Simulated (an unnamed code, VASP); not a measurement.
# Two plane-wave programs on Zr2NF2

```
CELL_PARAMETERS angstrom
3.12219 0.00000 0.00000
-1.56110 2.70390 0.00000
0.00000 0.00000 34.00000
ATOMIC_POSITIONS crystal
Zr 0.33333 0.66667 0.53975
Zr 0.66667 0.33333 0.46025
N 0.00000 0.00000 0.50000
F 0.00000 0.00000 0.58098
F 0.00000 0.00000 0.41902
```

The cell was built by a generator and needn't be a form met in nature.

Alike in both runs: functional PBE; dispersion D3(BJ); k mesh 9 × 9 × 1; occupations gaussian, width 0.1 eV; no spin polarisation.

The unnamed code relaxed the structure, and its values are those at the end. VASP's run is a single point on that final structure, the one shown.

```csv
,VASP,unnamed code
version,VASP 6.6.1,unnamed code
potentials or method,"VASP PAW PBE potentials, release 64 (Zr_sv, N, F)","scalar-relativistic, plane waves, PAW"
plane-wave cutoff (eV),520,420
valence electrons in the cell,43,43
```

VASP gave:

- gap on the k mesh at the Fermi level (eV): none
- rms of the force components (eV/Å): 0.009
- work function, face that differs most (eV): 4.22

Estimate the unnamed code's values.

gap on the k mesh at the Fermi level (eV): none; rms of the force components (eV/Å): 0.001; work function, face that differs most (eV): 4.20.

A gap of «none» marks a metal or a gap that the smearing closes. With one functional, cell and mesh, what is left measures potentials, basis and numerics.

Caveats: an odd number of electrons without spin polarisation forces a metal; a magnetic or distorted state may lie lower.
